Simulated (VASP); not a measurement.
# YPt3 (P1) in VASP: single point with PBE

Aim: the single point of YPt3 with PBE.

Everything below comes from runs of VASP 6.6.1. Logs are shortened: lines on timing, memory, paths and dates and some standing lists are left out, and cuts for length are marked.

## 1. The cell of the first run

The typed cell holds 4 atoms: a = 4.060 Å, b = 3.995 Å, c = 4.047 Å, α = 89.52°, β = 90.00°, γ = 89.87°.

## 2. Single point, PBE

INCAR

```
SYSTEM = YPt3
PREC = Accurate
ENCUT = 520
EDIFF = 1E-6
ISMEAR = 1
SIGMA = 0.15
LREAL = .False.
LASPH = .True.
NELM = 100
ALGO = Normal
ISIF = 2
LWAVE = .False.
LCHARG = .False.
GGA = PE
NBANDS = 28
```

KPOINTS

```
regular mesh
0
Gamma
  4 4 4
  0 0 0
```

POSCAR

```
YPt3
1.0
    4.0596410000      0.0045270000      0.0000110000
    0.0045270000      3.9948020000      0.0166700000
    0.0000110000      0.0166700000      4.0472760000
Y Pt
1 3
Direct
    0.0151139513      0.0224268455      0.0233816469
    0.0177104422      0.5064347412      0.4847815019
    0.4908284730      0.0590958332      0.4618396357
    0.4673423763      0.5160398953      0.9650351185
```

Potentials or basis: VASP PAW PBE potentials, release 64 (Y_sv, Pt).

Command:

```
cat potpaw_PBE.64/Y_sv/POTCAR potpaw_PBE.64/Pt/POTCAR > POTCAR
mpirun -np 1 vasp_std > vasp.out
```

OUTCAR:

```text
SYSTEM = YPt3
   PREC = Accurate
   ENCUT = 520
   EDIFF = 1E-6
   ISMEAR = 1
   LREAL = .False.
   LASPH = .True.
   NELM = 100
   ISIF = 2
   GGA = PE

 ion  position               nearest neighbor table
   1  0.015  0.022  0.023-   3 2.63   2 2.70   4 2.71   4 2.74   2 2.77   3 2.78   2 2.90   4 2.98
                             3 2.99   2 3.01   4 3.02   3 3.12
   2  0.018  0.506  0.485-   3 2.62   4 2.67   1 2.70   1 2.77   4 2.79   3 2.79   1 2.90   3 2.93
                             4 2.96   1 3.01   4 3.07   3 3.07
   3  0.491  0.059  0.462-   2 2.62   1 2.63   4 2.71   4 2.75   1 2.78   2 2.79   2 2.93   4 2.96
                             4 2.97   1 2.99   2 3.07   1 3.12
   4  0.467  0.516  0.965-   2 2.67   3 2.71   1 2.71   1 2.74   3 2.75   2 2.79   2 2.96   3 2.96
                             3 2.97   1 2.98   1 3.02   2 3.07

  LATTYP: Found a triclinic cell.
 ALAT       =     3.9948393462
 B/A-ratio  =     1.0131346919
 C/A-ratio  =     1.0162219735
 COS(alpha) =     0.0000100204
 COS(beta)  =     0.0022483347
 COS(gamma) =     0.0082915976

  Lattice vectors:

 A1 = (   0.0045270000,   3.9948020000,   0.0166700000)
 A2 = (   0.0000110000,   0.0166700000,   4.0472760000)
 A3 = (   4.0596410000,   0.0045270000,   0.0000110000)

Analysis of symmetry for initial positions (statically):
=====================================================================
 Subroutine PRICEL returns:
 Original cell was already a primitive cell.

 Routine SETGRP: Setting up the symmetry group for a
 triclinic supercell.

 Subroutine GETGRP returns: Found  1 space group operations
 (whereof  1 operations were pure point group operations)
 out of a pool of  2 trial point group operations.

The static configuration has the point symmetry C_1 .

Analysis of symmetry for dynamics (positions and initial velocities):
=====================================================================
 Subroutine PRICEL returns:
 Original cell was already a primitive cell.

 Routine SETGRP: Setting up the symmetry group for a
 triclinic supercell.

 Subroutine GETGRP returns: Found  1 space group operations
 (whereof  1 operations were pure point group operations)
 out of a pool of  2 trial point group operations.

The dynamic configuration has the point symmetry C_1 .

 Subroutine INISYM returns: Found  1 space group operations
 (whereof  1 operations are pure point group operations),
 and found     1 'primitive' translations

[... 92 lines left out ...]
   ISPIN  =      1    spin polarized calculation?
   LNONCOLLINEAR =      F non collinear calculations
   LSORBIT =      F    spin-orbit coupling
   LASPH  =      T    aspherical Exc in radial PAW
   ENCUT  =  520.0 eV  38.22 Ry    6.18 a.u.   7.55  7.43  7.53*2*pi/ulx,y,z
   NELM   =    100;   NELMIN=  2; NELMDL= -5     # of ELM steps
   EDIFF  = 0.1E-05   stopping-criterion for ELM
   LREAL  =      F    real-space projection
   EDIFFG = 0.1E-04   stopping-criterion for IOM
   NSW    =      0    number of steps for IOM
   IBRION =     -1    ionic relax: 0-MD 1-quasi-New 2-CG
   NFREE  =      0    steps in history (QN), initial steepest desc. (CG)
   ISIF   =      2    stress and relaxation
   ISYM   =      2    0-nonsym 1-usesym 2-fastsym
   POTIM  = 0.5000    time-step for ionic-motion
   TEBEG  =    0.0;   TEEND  =   0.0 temperature during run
   PSTRESS=    0.0 pullay stress
   NELECT =      41.0000    total number of electrons
   NUPDOWN=      -1.0000    fix difference up-down
   EMIN   =  10.00;   EMAX   =-10.00  energy-range for DOS
   EFERMI =   0.00;   METHOD = LEGACY
   ISMEAR =     1;   SIGMA  =   0.15  broadening in eV -4-tet -1-fermi 0-gaus
   EFERMI_NEDOS =   21; number of points for ismear=-14 and -15
   IALGO  =     38    algorithm
   IMIX   =      4    mixing-type and parameters
     AMIX     =   0.40;   BMIX     =  1.00
     AMIX_MAG =   1.60;   BMIX_MAG =  1.00
  volume/ion in A,a.u.               =      16.41       110.73
  Fermi-wavevector in a.u.,A,eV,Ry     =   1.399448  2.644574 26.646408  1.958456
  Thomas-Fermi vector in A             =   2.522507
   LORBIT       =      0    0 simple, 1 ext, 2 COOP (PROOUT), +10 PAW based schemes
   GGA     = PE    functional components
   LHFCALC =     F    Hartree Fock is set to
   AEXX    =    0.0000 exact exchange contribution
   IVDW    =     0    specifies the selected vdW correction
   LEPSILON=     F    determine dielectric tensor
   LRPA    =     F    only Hartree local field effects (RPA)
 non-spin polarized calculation
 Methfessel and Paxton  Order N= 1 SIGMA  =   0.15
  energy-cutoff  :      520.00
  volume of cell :       65.64
 maximum number of plane-waves:      1784
   NGX = 15   NGY = 15   NGZ = 15

 number of electron      40.9999998 magnetization

 Free energy of the ion-electron system (eV)
  ---------------------------------------------------
  ext. energy  EPLUGINS =         0.00000000
  ---------------------------------------------------
  free energy    TOTEN  =       -27.68806369 eV

  energy without entropy =      -27.68266658  energy(sigma->0) =      -27.68626465

 E-fermi :   9.2143     XC(G=0): -12.8213

 val. band max:        9.2069760826   @ k =  -0.2500   0.2500   0.2500
 cond. band min:       9.2153130217   @ k =  -0.0000  -0.2500   0.2500
 fundamental gap:      0.0083369391
 Fermi energy:         9.2143307584

 k-point     1 :       0.0000    0.0000    0.0000
  band No.  band energies     occupation
      1     -32.0732      2.00000
      2     -12.2557      2.00000
      3     -12.2208      2.00000
      4     -12.2174      2.00000
      5       0.5547      2.00000
      6       3.1358      2.00000
[... 733 lines left out ...]
     27      16.2164      0.00000
     28      16.4386      0.00000

 [... further k-points ...]
[... 5 lines left out ...]
  --------------------------------------------------------------------------------------
  -------------------------------------------------------------------------------------
  Total        8.4326794      8.2374808      8.2781587     -0.7121923      0.0413411      0.9378684
  in kB      205.8441241    201.0792698    202.0722300    -17.3848196      1.0091492     22.8936374
  external PRESSURE =     202.9985413 kB  Pullay stress =       0.0000000 kB

 VOLUME and BASIS-vectors are now :
 -----------------------------------------------------------------------------
  energy-cutoff  :      520.00
  volume of cell :       65.64
      direct lattice vectors                 reciprocal lattice vectors
     4.059641000  0.004527000  0.000011000     0.246327511 -0.000279146  0.000000480
     0.004527000  3.994802000  0.016670000    -0.000279146  0.250329917 -0.001031063
     0.000011000  0.016670000  4.047276000     0.000000480 -0.001031063  0.247084011

 POSITION                                       TOTAL-FORCE (eV/Angst)
 -----------------------------------------------------------------------------------
      0.06146      0.09005      0.09501        -1.886604     -0.662510     -2.359821
      0.07420      2.03127      1.97049        -1.921174      1.685803      0.438695
      1.99286      0.24600      1.87018         1.461570     -2.144199      1.699608
      1.89959      2.07968      3.91437         2.346209      1.120907      0.221518
 -----------------------------------------------------------------------------------
    total drift:                               -0.000065     -0.000143     -0.000142

  FREE ENERGIE OF THE ION-ELECTRON SYSTEM (eV)
  ---------------------------------------------------
  free  energy   TOTEN  =       -27.6880636880 eV

  energy  without entropy=      -27.6826665811  energy(sigma->0) =      -27.68626465
```

Run time: 55 s. Hardware: 1 thread of Intel Xeon Platinum 8259CL at 2.50GHz (Skylake/Cascade Lake), shared host; peak memory 0.22 GiB.

What came out:

```yaml
Free_energy: -27.6881 eV
Pressure: 20.3 GPa
Largest_force: 3.102 eV/Å
```

Forces on the atoms (eV/Å):
```
Y   -1.887 -0.663 -2.360
Pt  -1.921  1.686  0.439
Pt   1.462 -2.144  1.700
Pt   2.346  1.121  0.222
```

Levels at points of the mesh, in eV from the Fermi level:
```csv
k point,band 19,band 20,band 21,band 22,band 23,band 24
"(0.00, 0.00, 0.00)",0.23,0.32,2.44,2.86,3.22,4.08
"(0.50, 0.00, 0.00)",-1.52,-0.97,0.27,2.50,2.60,3.59
"(0.00, 0.50, 0.00)",-1.63,-0.97,0.14,2.21,2.46,3.36
"(0.50, 0.50, 0.00)",-1.87,-1.54,-1.03,1.87,1.90,3.18
"(0.00, 0.00, 0.50)",-1.62,-0.98,0.17,2.20,2.45,3.37
"(0.50, 0.00, 0.50)",-1.85,-1.33,-1.03,1.72,1.78,3.33
"(0.00, 0.50, 0.50)",-1.87,-1.31,-0.96,1.81,1.97,3.46
"(0.50, 0.50, 0.50)",-0.20,0.03,1.27,1.40,1.47,2.67
```

Caveat: the k points lie up to 0.39 Å⁻¹ apart; spin-orbit coupling is left out, which moves the levels of the heavy elements; forces of over 1 eV/Å act on the atoms, so gaps and moduli don't describe the material at rest.
